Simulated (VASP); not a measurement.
# KF in VASP: how settings move the PBE single point

Aim: see what changed inputs do to the PBE single point of KF in the rocksalt structure, under -4.0 % strain along [111] alone.

Program: VASP 6.6.1. PAW datasets, plane waves. Calculated at 0 K for a non-magnetic (in the reference) cell.

## Step 1: The structure to begin with

The cell comes from an earlier relaxation with r2SCAN in another program, then strained, with the atoms relaxed again. Some of the altered inputs switch spin polarisation on.

It is trigonal, R-3m (No. 166); a = 3.760 Å, c = 8.842 Å in the conventional setting, 18.05 Å³ an atom. K has 6 F at 2.62 Å; F has 6 K at 2.62 Å.

Structure file:

```cif
data_structure
_symmetry_space_group_name_H-M 'P 1'
_symmetry_Int_Tables_number 1
_cell_length_a 3.6607
_cell_length_b 3.6607
_cell_length_c 3.6607
_cell_angle_alpha 61.808
_cell_angle_beta 61.808
_cell_angle_gamma 61.808
_cell_volume 36.09
loop_
_atom_site_label
_atom_site_type_symbol
_atom_site_fract_x
_atom_site_fract_y
_atom_site_fract_z
_atom_site_occupancy
K1 K 0.00000 0.00000 0.00000 1
F1 F 0.50000 0.50000 0.50000 1
```

## Step 2: The reference run

File INCAR:

```
ENCUT = 520.000000
SIGMA = 0.020000
EDIFF = 1.00e-07
GGA = PE
PREC = Accurate
IBRION = -1
ISIF = 2
ISMEAR = -1
NBANDS = 15
NELM = 120
NSW = 0
LASPH = .TRUE.
LCHARG = .TRUE.
LELF = .TRUE.
LWAVE = .FALSE.
LREAL = .FALSE.
```

File KPOINTS:

```
KPOINTS created by Atomic Simulation Environment
0
Gamma
8 8 8
0 0 0
```

File POSCAR:

```
K  F
 1.0000000000000000
    -0.0709056152000000    2.5880549558000001    2.5880549558000001
     2.5880549558000001   -0.0709056152000000    2.5880549558000001
     2.5880549558000001    2.5880549558000001   -0.0709056152000000
 K   F
   1   1
Cartesian
  0.0000000000000000  0.0000000000000000  0.0000000000000000
  2.5526021482000001  2.5526021482000001  2.5526021482000001
```

A file KPOINTS_OPT adds named points for the levels; it doesn't enter the self-consistent loop.

Potentials: the recommended PBE PAW datasets, 16 valence electrons.

Run with:

```sh
> mpirun -np 1 vasp_std
```

The closing lines of the self-consistent loop in OSZICAR:

```text
DAV:  12    -0.825258130772E+01    0.31268E-05   -0.15127E-05  2398   0.397E-02    0.421E-03
DAV:  13    -0.825258145263E+01   -0.14491E-06   -0.21978E-06  2223   0.136E-02    0.231E-03
DAV:  14    -0.825258145648E+01   -0.38476E-08   -0.64028E-08  2091   0.244E-03
   1 F= -.82525815E+01 E0= -.82525815E+01  d E =-.154057E-12
```

Wall time 41 s (1 MPI rank of Intel Xeon Platinum 8488C, shared host); peak memory 0.2 GiB.

Values of the reference: energy (σ→0) -8.2526 eV, pressure 3.67 GPa, gap on the mesh 6.43 eV.

## Step 3: Altered input 1

File INCAR:

```
ENCUT = 520.000000
SIGMA = 0.020000
EDIFF = 1.00e-07
PREC = Accurate
IBRION = -1
ISIF = 2
ISMEAR = -1
NBANDS = 15
NSW = 0
LASPH = .TRUE.
LCHARG = .FALSE.
LWAVE = .FALSE.
LREAL = .FALSE.
ISYM = 0
AMIX = 0.2
BMIX = 0.0001
METAGGA = RSCAN
NELM = 85
```

File KPOINTS:

```
KPOINTS created by Atomic Simulation Environment
0
Gamma
4 4 4
0 0 0
```

POSCAR is that of step 2.

Run with:

```sh
> mpirun -np 1 vasp_std
```

Printed to the terminal (iteration lines stand in OSZICAR):

```text
POSCAR found type information on POSCAR K F
 POSCAR found :  2 types and       2 ions
 -----------------------------------------------------------------------------
|                                                                             |
|                                                                             |
|     You enforced a specific xc type in the INCAR file but a different       |
|     I HOPE YOU KNOW WHAT YOU ARE DOING!                                     |
|                                                                             |
 -----------------------------------------------------------------------------

 LDA part: xc-table for (None), standard interpolation
 POSCAR, INCAR and KPOINTS ok, starting setup
 FFT: planning ... GRIDC
 FFT: planning ... GRID_SOFT
 FFT: planning ... GRID
 WAVECAR not read
 entering main loop
```

OSZICAR:

```text
N       E                     dE             d eps       ncg     rms          rms(c)
DAV:   1     0.972625693621E+02    0.97263E+02   -0.84230E+03  1080   0.106E+03
DAV:   2    -0.200444766652E+02   -0.11731E+03   -0.10689E+03  1437   0.295E+02
DAV:   3    -0.245652817516E+02   -0.45208E+01   -0.44984E+01  1432   0.508E+01
DAV:   4    -0.246893742729E+02   -0.12409E+00   -0.12406E+00  1359   0.819E+00
DAV:   5    -0.246916338723E+02   -0.22596E-02   -0.22596E-02  1482   0.946E-01    0.600E+00
DAV:   6    -0.194295238610E+02    0.52621E+01   -0.86226E-01  1637   0.103E+01    0.376E+00
DAV:   7    -0.191646415484E+02    0.26488E+00   -0.29165E+00  1178   0.135E+01    0.422E+00
DAV:   8    -0.191098799609E+02    0.54762E-01   -0.12248E-01  1192   0.298E+00    0.289E+00
DAV:   9    -0.190824495146E+02    0.27430E-01   -0.39857E-01  1080   0.526E+00    0.907E-01
DAV:  10    -0.190712294773E+02    0.11220E-01   -0.25810E-02  1339   0.128E+00    0.505E-01
DAV:  11    -0.190681327822E+02    0.30967E-02   -0.92993E-03  1094   0.719E-01    0.133E-01
DAV:  12    -0.190681317241E+02    0.10580E-05   -0.13101E-03  1360   0.280E-01    0.689E-02
DAV:  13    -0.190680890365E+02    0.42688E-04   -0.11263E-04  1213   0.897E-02    0.188E-02
DAV:  14    -0.190680835867E+02    0.54499E-05   -0.21118E-05  1108   0.382E-02    0.266E-03
DAV:  15    -0.190680836090E+02   -0.22316E-07   -0.74571E-07  1472   0.706E-03
   1 F= -.19068084E+02 E0= -.19068084E+02  d E =-.506853E-13
```

OUTCAR, selected sections:

```text
k-points           NKPTS =     36   k-points in BZ     NKDIM =     36   number of bands    NBANDS=     15

   NELECT =      16.0000    total number of electrons

   dimension x,y,z NGX =    28 NGY =   28 NGZ =   28
   dimension x,y,z NGXF=    56 NGYF=   56 NGZF=   56

  energy-cutoff  :      520.00
  volume of cell :       36.09
      direct lattice vectors                 reciprocal lattice vectors
    -0.070905615  2.588054956  2.588054956    -0.185431691  0.190655119  0.190655119
     2.588054956 -0.070905615  2.588054956     0.190655119 -0.185431691  0.190655119
     2.588054956  2.588054956 -0.070905615     0.190655119  0.190655119 -0.185431691

 k-points in reciprocal lattice and weights: KPOINTS created by Atomic Simulation Env
   0.00000000  0.00000000  0.00000000       0.016
   0.25000000  0.00000000  0.00000000       0.031
   0.00000000  0.25000000  0.00000000       0.031
   0.00000000  0.00000000  0.25000000       0.031
   0.50000000  0.00000000  0.00000000       0.016
   0.00000000  0.50000000  0.00000000       0.016
   0.00000000  0.00000000  0.50000000       0.016
   0.25000000  0.25000000  0.00000000       0.031
[... 28 more k-points ...]

 E-fermi :  -2.6968

 k-point     1 :       0.0000    0.0000    0.0000
  band No.  band energies     occupation
      1     -30.2125      2.00000
      2     -23.0516      2.00000
      3     -12.6801      2.00000
      4     -12.6801      2.00000
      5     -12.6605      2.00000
      6      -3.2800      2.00000
      7      -3.2800      2.00000
      8      -3.2456      2.00000
      9       3.8056      0.00000
     10       8.1354      0.00000
     11       8.1354      0.00000
     12       8.6088      0.00000
     13      10.2439      0.00000
     14      10.2439      0.00000
     15      14.2840      0.00000

 k-point     2 :       0.2500    0.0000    0.0000
  band No.  band energies     occupation
      1     -30.1530      2.00000
      2     -23.1114      2.00000
      3     -12.8261      2.00000
      4     -12.6900      2.00000
      5     -12.6852      2.00000
      6      -3.7269      2.00000
      7      -3.4776      2.00000
      8      -3.4301      2.00000
      9       5.3444      0.00000
     10       7.5884      0.00000
     11       8.8860      0.00000
     12       9.3373      0.00000
     13      10.8913      0.00000
     14      10.9278      0.00000
     15      16.4158      0.00000

 k-point     3 :       0.0000    0.2500    0.0000
  band No.  band energies     occupation
      1     -30.1530      2.00000
      2     -23.1114      2.00000
      3     -12.8261      2.00000
      4     -12.6900      2.00000
      5     -12.6852      2.00000
      6      -3.7269      2.00000
      7      -3.4776      2.00000
      8      -3.4301      2.00000
      9       5.3444      0.00000
     10       7.5884      0.00000
     11       8.8860      0.00000
     12       9.3373      0.00000
     13      10.8913      0.00000
     14      10.9278      0.00000
     15      16.4158      0.00000

[... the tables of k-points 4 to 36 left out ...]

  Total        0.2571278      0.2571279      0.2571278      0.0643252      0.0643249      0.0643246
  in kB       11.4135998     11.4136036     11.4136003      2.8553190      2.8553072      2.8552939
  external PRESSURE =      11.4136012 kB  Pullay stress =       0.0000000 kB

 POSITION                                       TOTAL-FORCE (eV/Angst)
 -----------------------------------------------------------------------------------
      0.00000      0.00000      0.00000         0.000000     -0.000001      0.000004
      2.55260      2.55260      2.55260        -0.000000      0.000001     -0.000004
 -----------------------------------------------------------------------------------
    total drift:                                0.000003     -0.000005      0.000011

  FREE ENERGIE OF THE ION-ELECTRON SYSTEM (eV)
  ---------------------------------------------------
  free  energy   TOTEN  =       -19.0680836090 eV

  energy  without entropy=      -19.0680836090  energy(sigma->0) =      -19.06808361
```

Run time: 77 s. Hardware: 1 MPI rank of Intel Xeon Platinum 8488C, shared host; peak memory 0.17 GiB.

Changed: ISYM = 0, AMIX = 0.2, BMIX = 0.0001, METAGGA = RSCAN, NELM = 85, mesh 4×4×4. VASP runs to the end. Its total energy is on another scale than the reference's; the pressure goes from 3.7 to 1.1 GPa, the gap on the mesh goes from 6.43 to 7.05 eV. The functional is now rSCAN, on datasets made with PBE. These settings are too coarse to quote the result as the crystal's.

## Step 4: Altered input 2

File INCAR:

```
ENCUT = 520.000000
SIGMA = 0.020000
EDIFF = 1.00e-07
GGA = PE
IBRION = -1
ISIF = 2
ISMEAR = -1
NBANDS = 15
NSW = 0
LASPH = .TRUE.
LCHARG = .FALSE.
LWAVE = .FALSE.
LREAL = .FALSE.
ISPIN = 2
MAGMOM = 0.5 0.5
PREC = Single
NELM = 88
```

KPOINTS is that of step 2.

POSCAR is that of step 2.

Run with:

```sh
> mpirun -np 1 vasp_std
```

Standard output, without the iteration lines:

```text
POSCAR found type information on POSCAR K F
 POSCAR found :  2 types and       2 ions
 LDA part: xc-table for (Slater+PW92), standard interpolation
 POSCAR, INCAR and KPOINTS ok, starting setup
 FFT: planning ... GRIDC
 FFT: planning ... GRID_SOFT
 FFT: planning ... GRID
 WAVECAR not read
 entering main loop
```

OSZICAR:

```text
N       E                     dE             d eps       ncg     rms          rms(c)
DAV:   1     0.110262496743E+03    0.11026E+03   -0.81397E+03  3900   0.101E+03
DAV:   2    -0.495593543596E+01   -0.11522E+03   -0.10597E+03  5059   0.284E+02
DAV:   3    -0.923666670529E+01   -0.42807E+01   -0.42603E+01  5265   0.492E+01
DAV:   4    -0.934805699492E+01   -0.11139E+00   -0.11138E+00  5057   0.755E+00
DAV:   5    -0.935003543543E+01   -0.19784E-02   -0.19784E-02  5397   0.821E-01    0.767E+00
DAV:   6    -0.826488616583E+01    0.10851E+01   -0.34498E+00  4138   0.154E+01    0.453E+00
DAV:   7    -0.825368635270E+01    0.11200E-01   -0.83080E-02  4537   0.241E+00    0.252E+00
DAV:   8    -0.824511565626E+01    0.85707E-02   -0.40334E-02  4586   0.196E+00    0.793E-01
DAV:   9    -0.825226222646E+01   -0.71466E-02   -0.62001E-03  4949   0.679E-01    0.184E-01
DAV:  10    -0.825291586981E+01   -0.65364E-03   -0.53073E-04  4549   0.187E-01    0.119E-01
DAV:  11    -0.825335540091E+01   -0.43953E-03   -0.24513E-04  4125   0.124E-01    0.484E-02
DAV:  12    -0.825342932532E+01   -0.73924E-04   -0.45696E-05  4597   0.583E-02    0.231E-02
DAV:  13    -0.825344496692E+01   -0.15642E-04   -0.15468E-05  4103   0.357E-02    0.600E-03
DAV:  14    -0.825344531596E+01   -0.34904E-06   -0.96627E-07  4936   0.901E-03    0.198E-03
DAV:  15    -0.825344555855E+01   -0.24258E-06   -0.17043E-07  4198   0.360E-03    0.109E-03
DAV:  16    -0.825344559528E+01   -0.36733E-07   -0.10553E-07  3874   0.261E-03
   1 F= -.82534456E+01 E0= -.82534456E+01  d E =-.151421E-12  mag=     0.0000
```

From OUTCAR:

```text
k-points           NKPTS =     65   k-points in BZ     NKDIM =     65   number of bands    NBANDS=     15

   NELECT =      16.0000    total number of electrons

   dimension x,y,z NGX =    28 NGY =   28 NGZ =   28
   dimension x,y,z NGXF=    28 NGYF=   28 NGZF=   28

  energy-cutoff  :      520.00
  volume of cell :       36.09
      direct lattice vectors                 reciprocal lattice vectors
    -0.070905615  2.588054956  2.588054956    -0.185431691  0.190655119  0.190655119
     2.588054956 -0.070905615  2.588054956     0.190655119 -0.185431691  0.190655119
     2.588054956  2.588054956 -0.070905615     0.190655119  0.190655119 -0.185431691

 k-points in reciprocal lattice and weights: KPOINTS created by Atomic Simulation Env
   0.00000000  0.00000000  0.00000000       0.002
   0.12500000  0.00000000  0.00000000       0.012
   0.25000000  0.00000000  0.00000000       0.012
   0.37500000  0.00000000 -0.00000000       0.012
   0.50000000  0.00000000  0.00000000       0.006
   0.12500000  0.12500000  0.00000000       0.012
   0.25000000  0.12500000  0.00000000       0.023
   0.37500000  0.12500000 -0.00000000       0.023
[... 57 more k-points ...]

 E-fermi :  -2.1159

 k-point     1 :       0.0000    0.0000    0.0000
  band No.  band energies     occupation
      1     -28.6455      1.00000
      2     -21.3311      1.00000
      3     -11.8571      1.00000
      4     -11.8571      1.00000
      5     -11.8347      1.00000
      6      -2.6552      1.00000
      7      -2.6552      1.00000
      8      -2.6197      1.00000
      9       3.8145      0.00000
     10       8.0295      0.00000
     11       8.0295      0.00000
     12       8.4782      0.00000
     13       9.9408      0.00000
     14       9.9408      0.00000
     15      14.6615      0.00000

 k-point     2 :       0.1250    0.0000    0.0000
  band No.  band energies     occupation
      1     -28.6284      1.00000
      2     -21.3490      1.00000
      3     -11.8976      1.00000
      4     -11.8603      1.00000
      5     -11.8445      1.00000
      6      -2.8016      1.00000
      7      -2.7159      1.00000
      8      -2.6789      1.00000
      9       4.2591      0.00000
     10       7.8499      0.00000
     11       8.2356      0.00000
     12       8.6572      0.00000
     13      10.1021      0.00000
     14      10.1080      0.00000
     15      15.4134      0.00000

 k-point     3 :       0.2500    0.0000    0.0000
  band No.  band energies     occupation
      1     -28.5865      1.00000
      2     -21.3920      1.00000
      3     -12.0015      1.00000
      4     -11.8678      1.00000
      5     -11.8607      1.00000
      6      -3.1198      1.00000
      7      -2.8592      1.00000
      8      -2.8100      1.00000
      9       5.3530      0.00000
     10       7.5890      0.00000
     11       8.7524      0.00000
     12       9.1812      0.00000
     13      10.5844      0.00000
     14      10.6187      0.00000
     15      16.4500      0.00000

[... the tables of k-points 4 to 65 left out ...]

  Total        0.8352824      0.8352824      0.8352824      0.0652379      0.0652379      0.0652379
  in kB       37.0772062     37.0772062     37.0772062      2.8958350      2.8958350      2.8958350
  external PRESSURE =      37.0772062 kB  Pullay stress =       0.0000000 kB

 POSITION                                       TOTAL-FORCE (eV/Angst)
 -----------------------------------------------------------------------------------
      0.00000      0.00000      0.00000        -0.000000     -0.000000     -0.000000
      2.55260      2.55260      2.55260         0.000000      0.000000      0.000000
 -----------------------------------------------------------------------------------
    total drift:                               -0.000000      0.000000     -0.000000

  FREE ENERGIE OF THE ION-ELECTRON SYSTEM (eV)
  ---------------------------------------------------
  free  energy   TOTEN  =        -8.2534455953 eV

  energy  without entropy=       -8.2534455953  energy(sigma->0) =       -8.25344560
```

Wall time 65 s (1 MPI rank of Intel Xeon Platinum 8488C, shared host); peak memory 0.16 GiB.

Changed: ISPIN = 2, MAGMOM = 0.5 0.5, PREC = Single, NELM = 88. VASP runs to the end. Against the reference the energy moves by -0.4 meV/atom. The run starts with moments and ends with 0.00 μB a cell: no net moment is left.

[end of part 1 of 2]
